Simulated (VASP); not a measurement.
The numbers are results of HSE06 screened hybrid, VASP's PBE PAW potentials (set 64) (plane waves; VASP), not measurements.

A VASP calculation is set up with these files.

### INCAR
```
SYSTEM=B31N32
PREC=Normal; ENCUT=400; LREAL=Auto
LASPH=.TRUE.; ISYM=0; NELECT=251.0
EDIFF=1E-5; NELM=50; NELMIN=4
ALGO=Normal
ISMEAR=0; SIGMA=0.05
GGA=PE; LHFCALC=.TRUE.; AEXX=0.25
HFSCREEN=0.2; PRECFOCK=Fast
ISPIN=2; MAGMOM=63*0.0159; NUPDOWN=1
ISIF=0
LWAVE=.FALSE.; LCHARG=.FALSE.; LORBIT=10
```

**POSCAR**
```
B31N32
1
    7.2488848259     0.0000000000     0.0000000000
    0.0000000000     7.2488848259     0.0000000000
    0.0000000000     0.0000000000     7.2488848259
B N
31 32
Direct
  0.4988402531   0.9996442564   0.9993164024
  0.7496836493   0.2498204638   0.9988331421
  0.7499103584   0.9992200363   0.2493239234
  0.9997337502   0.9997549896   0.9991549178
  0.2498775668   0.2495576707   0.9997024973
  0.4998986682   0.4996073911   0.9992391923
  0.7498878102   0.7495468773   0.9997300885
  0.2496396364   0.0000908411   0.2490504429
  0.4971693899   0.2521341347   0.2513695190
  0.7472944999   0.5022217531   0.2513983137
  0.4998824686   0.9996358366   0.4992865427
  0.7481050270   0.2513185333   0.5008044561
  0.7497016067   0.0000863736   0.7491238988
  0.9998346737   0.5006265616   0.9993067785
  0.2496838932   0.7498001174   0.9988004634
  0.0002584783   0.2495946149   0.2493072611
  0.2504510561   0.4985572387   0.2498855311
  0.5009046416   0.7490108246   0.2498886334
  0.9998487537   0.9996476622   0.4982422621
  0.2518787765   0.2520446001   0.4966013322
  0.7473894138   0.7475554562   0.4966347329
  0.2499095426   0.9991679832   0.7493312117
  0.5013352605   0.2512962770   0.7475371308
  0.7481621360   0.4981595041   0.7475534782
  0.9993948150   0.7498302547   0.2490683391
  0.9998250590   0.4996002003   0.4993088883
  0.2504578535   0.7489794806   0.5003005332
  0.9994038227   0.2498129310   0.7491352454
  0.2519633151   0.5021716652   0.7467135726
  0.4972346691   0.7475431645   0.7467680622
  0.0003163731   0.7495776215   0.7493428063
  0.6274336217   0.1228848532   0.1234670045
  0.8766016627   0.3720250043   0.1234782511
  0.8772251724   0.1222627370   0.3732231720
  0.1252807191   0.1238828134   0.1247370481
  0.3752969304   0.3743994429   0.1247015127
  0.6250439273   0.6241426369   0.1247538806
  0.8755895714   0.8741891477   0.1247290717
  0.3752382235   0.1243918874   0.3746736548
  0.6375942717   0.3618008827   0.3629022883
  0.8750489231   0.6242029760   0.3747032261
  0.6250705360   0.1242760796   0.6245062414
  0.8751630014   0.3744153539   0.6245038962
  0.8755384963   0.1239514240   0.8749713572
  0.1240898285   0.6252623418   0.1235213674
  0.3741934272   0.8753682047   0.1235100883
  0.1252655937   0.3743996552   0.3747340229
  0.3629811038   0.6364928101   0.3623836449
  0.6250772073   0.8741934053   0.3747414313
  0.1239871606   0.1228387377   0.6269011051
  0.3633951696   0.3616978701   0.6370174596
  0.6377643228   0.6361350753   0.6371111190
  0.8766478822   0.8754781954   0.6268806269
  0.3737785297   0.1222100391   0.8766625038
  0.6250756293   0.3743992072   0.8745699728
  0.8772474496   0.6256898233   0.8766764313
  0.1240969757   0.8753872669   0.3736281629
  0.1253016294   0.6241179512   0.6244752876
  0.3753213647   0.8741687319   0.6244735421
  0.1240258325   0.3720075357   0.8760476496
  0.3752949735   0.6241687162   0.8744254275
  0.6274547137   0.8754767253   0.8760791384
  0.1253079310   0.8741771533   0.8750358144
```

### KPOINTS
```
Automatic mesh
0
Gamma
1 1 1
0 0 0
```

POTCAR, in this order: B N (PBE.64 set). Program: vasp_gam. Read from the step before: WAVECAR.

Task: What will the output report for the number of irreducible k-points (NKPTS), largest plane-wave count, FFT grid (NGX, NGY, NGZ)?

Result: 
| Property | Value |
|---|---|
| number of irreducible k-points (NKPTS) | 1 |
| largest plane-wave count | 3466 |
| FFT grid (NGX, NGY, NGZ) | 36 × 36 × 36 |

The cell is a supercell with a defect, built from BN (zinc blende): vac_B, charge +2. The cell's shape comes from a PBE relaxation.
